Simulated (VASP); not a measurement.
VASP runs on LiF (rock salt) share one base input (PBE GGA, plane waves, VASP's PBE PAW potentials (set 64)) and change the settings named in each case.

INCAR:
```
SYSTEM=LiF
PREC=Accurate; ENCUT=520; LREAL=.FALSE.
LASPH=.TRUE.
EDIFF=1E-6; NELM=100; ALGO=Normal
ISMEAR=0; SIGMA=0.05
GGA=PE
ISIF=2
LWAVE=.FALSE.; LCHARG=.FALSE.
```

File POSCAR:
```
LiF
2.849640
  0.0000000000   0.7071068626   0.7071068626
  0.7071068626   0.0000000000   0.7071068626
  0.7071068626   0.7071068626   0.0000000000
Li F
1 1
direct
  0.0000000000   0.0000000000   0.0000000000
  0.5000000000   0.5000000000   0.5000000000
```

KPOINTS:
```
Automatic mesh
0
Gamma
10 10 10
0 0 0
```

POTCAR, in this order: Li_sv F (PBE.64 set). Program: vasp_std.

| change | E(σ→0) (eV/atom) | gap on the mesh (eV) | −TS (eV) |
|---|---|---|---|
| base run | -4.8189 | 9.07 | 0.0000 |
| NELECT = 9.5 | -4.3738 | 0.00 | -0.0056 |
| NELECT = 9.9 | -4.7602 | 0.00 | -0.0019 |
| NELECT = 9.98 | -4.8085 | 0.00 | -0.0009 |
| NELECT = 10.02 | -4.7360 | 0.00 | -0.0001 |
| NELECT = 10.1 | [?] | 0.00 | -0.0007 |
| NELECT = 10.5 | -2.5430 | 0.00 | -0.0005 |

**Question.** What belongs in the place marked [?]?

**Answer.** 
- NELECT = 10.1, E(σ→0) (eV/atom): -4.3866

Charged cells carry a uniform compensating background. All runs are without spin polarisation. With added electrons, only few k-points of this mesh lie near the Fermi level in the steep conduction band, so the small −TS values there depend on the mesh and show no trend with filling.

Left out are runs that ran out of time, are held back, or changed the cell or the kind of run, fixed moments of cells without a moment, rows past the twelfth, gaps on odd meshes, pressures of charged cells and columns that move by less than the noise.

The compound is LiF in the rock salt structure. The cell was not relaxed at this level.
